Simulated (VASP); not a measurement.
Output of a VASP run:

File OSZICAR:
```
       N       E                     dE             d eps       ncg     rms          rms(c)
DAV:   1     0.146374656133E+03    0.14637E+03   -0.10702E+04  2496   0.162E+03
DAV:   2    -0.162182917149E+02   -0.16259E+03   -0.15436E+03  2884   0.405E+02
DAV:   3    -0.244419065088E+02   -0.82236E+01   -0.80832E+01  3536   0.889E+01
DAV:   4    -0.247557798365E+02   -0.31387E+00   -0.31344E+00  3344   0.156E+01
DAV:   5    -0.247643328808E+02   -0.85530E-02   -0.85518E-02  3484   0.206E+00    0.237E+01
DAV:   6    -0.216486090476E+02    0.31157E+01   -0.15787E+01  3120   0.337E+01    0.101E+01
DAV:   7    -0.215792023532E+02    0.69407E-01   -0.10839E+00  3356   0.868E+00    0.691E+00
DAV:   8    -0.215571561942E+02    0.22046E-01   -0.20273E-01  2944   0.430E+00    0.110E+00
DAV:   9    -0.215510260329E+02    0.61302E-02   -0.49921E-02  3336   0.154E+00    0.496E-01
DAV:  10    -0.215507103212E+02    0.31571E-03   -0.35915E-03  2956   0.707E-01    0.188E-01
DAV:  11    -0.215507022541E+02    0.80670E-05   -0.25392E-04  2968   0.180E-01    0.321E-02
DAV:  12    -0.215506990488E+02    0.32053E-05   -0.62994E-06  3212   0.273E-02    0.235E-03
DAV:  13    -0.215506991635E+02   -0.11467E-06   -0.18076E-07  1684   0.506E-03
   1 F= -.21550699E+02 E0= -.21550351E+02  d E =-.215507E+02
```

### OUTCAR
```
------------------------ aborting loop because EDIFF is reached ----------------------------------------
  FORCE on cell =-STRESS in cart. coord.  units (eV):
  Direction    XX          YY          ZZ          XY          YZ          ZX
  --------------------------------------------------------------------------------------
  Total       -0.0056681     -0.0056681     -0.0056681      0.0000000     -0.0000000      0.0000000
  in kB       -0.3845849     -0.3845849     -0.3845849      0.0000000     -0.0000000      0.0000000
  external PRESSURE =      -0.3845849 kB  Pullay stress =       0.0000000 kB
  volume of cell :       23.61
      direct lattice vectors                 reciprocal lattice vectors
     0.000000000  2.277060601  2.277060601    -0.219581332  0.219581332  0.219581332
     2.277060601  0.000000000  2.277060601     0.219581332 -0.219581332  0.219581332
     2.277060601  2.277060601  0.000000000     0.219581332  0.219581332 -0.219581332
  FREE ENERGIE OF THE ION-ELECTRON SYSTEM (eV)
  ---------------------------------------------------
  free  energy   TOTEN  =       -21.5506991635 eV

  energy  without entropy=      -21.5496532231  energy(sigma->0) =      -21.55035052

 reached required accuracy - stopping structural energy minimisation
```
(Selected blocks of OUTCAR.)

### POSCAR
```
ZrN
1
    0.0000000000     2.2770606006     2.2770606006
    2.2770606006    -0.0000000000     2.2770606006
    2.2770606006     2.2770606006     0.0000000000
Zr N
1 1
Direct
  0.0000000000   0.0000000000   0.0000000000
  0.5000000000   0.5000000000   0.5000000000
```

**Question.** Write an INCAR and KPOINTS that could have produced this output.

**Answer.** This is not unique; one that fits is the input of the run itself, PBEsol GGA, plane waves, VASP's PBE PAW potentials (set 64).

File KPOINTS:
```
Automatic mesh
0
Gamma
14 14 14
0 0 0
```

### INCAR
```
SYSTEM  =  ZrN
PREC  =  Accurate; ENCUT  =  620; LREAL  =  .FALSE.
LASPH  =  .TRUE.
EDIFF  =  1E-6; NELM  =  100; ALGO  =  Normal
LMAXMIX  =  4
ISMEAR  =  1; SIGMA  =  0.1
GGA  =  PS
IBRION  =  2; NSW  =  40; ISIF  =  3
EDIFFG  =  -0.02
LWAVE  =  .FALSE.; LCHARG  =  .FALSE.
```

POTCAR, in this order: Zr_sv N (PBE.64 set). Program: vasp_std.

The compound is ZrN in the rock salt structure. It was relaxed first. The electron count is odd and the run is not spin-polarised, which forces a metal.
